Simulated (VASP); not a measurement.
Given:

```
Nb3Sn
1.0
    5.25278     0.00000     0.00000
    0.00000     5.25278     0.00000
    0.00000     0.00000     5.25278
Nb Sn
6 2
Direct
  0.25000   0.00000   0.50000
  0.50000   0.25000   0.00000
  0.50000   0.75000   0.00000
  0.75000   0.00000   0.50000
  0.00000   0.50000   0.75000
  0.00000   0.50000   0.25000
  0.50000   0.50000   0.50000
  0.00000   0.00000   0.00000
```

All values below come from PBEsol GGA, VASP's PBE PAW potentials (set 64) (plane waves; VASP). Run with 480 eV cut-off, 8×8×8 Γ-centred mesh, first-order Methfessel-Paxton smearing of 0.10 eV, potentials Nb_sv Sn_d.

Each row applies one change to this cell, which was relaxed at other settings and keeps the small stress of the first row; at a fixed cut-off the stress holds a Pulay part, so it need not integrate to ΔE exactly. Stress is in GPa, positive when the cell is compressed.

```csv
change,ΔE (meV/atom),σxx,σyy,σzz,"largest shear component, with its sign (GPa)",largest force (eV/Å)
none,0.0,0.30,0.30,0.30,0.00,0.000
uniaxial strain of +1.5 % along z with the ions relaxed,-0.3,-2.24,-2.24,-2.26,0.00,0.002
uniaxial strain of -1.5 % along z with the ions relaxed,1.9,2.91,2.91,3.64,0.00,0.004
uniaxial strain of +2.0 % along z with the ions relaxed,1.2,-2.76,-2.76,-3.57,0.00,0.002
uniaxial strain of -2.0 % along z with the ions relaxed,___,___,___,___,___,___
uniaxial strain of +2.5 % along z with the ions relaxed,___,___,___,___,___,___
```

Complete the blanks.

- uniaxial strain of -2.0 % along z with the ions relaxed, ΔE (meV/atom): 4.6
- uniaxial strain of -2.0 % along z with the ions relaxed, σxx: 3.54
- uniaxial strain of -2.0 % along z with the ions relaxed, σyy: 3.54
- uniaxial strain of -2.0 % along z with the ions relaxed, σzz: 5.44
- uniaxial strain of -2.0 % along z with the ions relaxed, largest shear component, with its sign (GPa): 0.00
- uniaxial strain of -2.0 % along z with the ions relaxed, largest force (eV/Å): 0.002
- uniaxial strain of +2.5 % along z with the ions relaxed, ΔE (meV/atom): 3.5
- uniaxial strain of +2.5 % along z with the ions relaxed, σxx: -3.25
- uniaxial strain of +2.5 % along z with the ions relaxed, σyy: -3.25
- uniaxial strain of +2.5 % along z with the ions relaxed, σzz: -4.84
- uniaxial strain of +2.5 % along z with the ions relaxed, largest shear component, with its sign (GPa): 0.00
- uniaxial strain of +2.5 % along z with the ions relaxed, largest force (eV/Å): 0.001

Failed runs are left out, and for metals the shear rows, which the mesh's noise covers.

The compound is Nb3Sn in the A15 structure. The first row is the ideal cubic cell, with its ions held in place by symmetry; real Nb3Sn turns tetragonal at low temperature, with Nb atoms pairing along the chains. Strain along z frees that pairing, so ΔE in the relaxed rows includes any energy gained by it and is not a simple elastic energy.
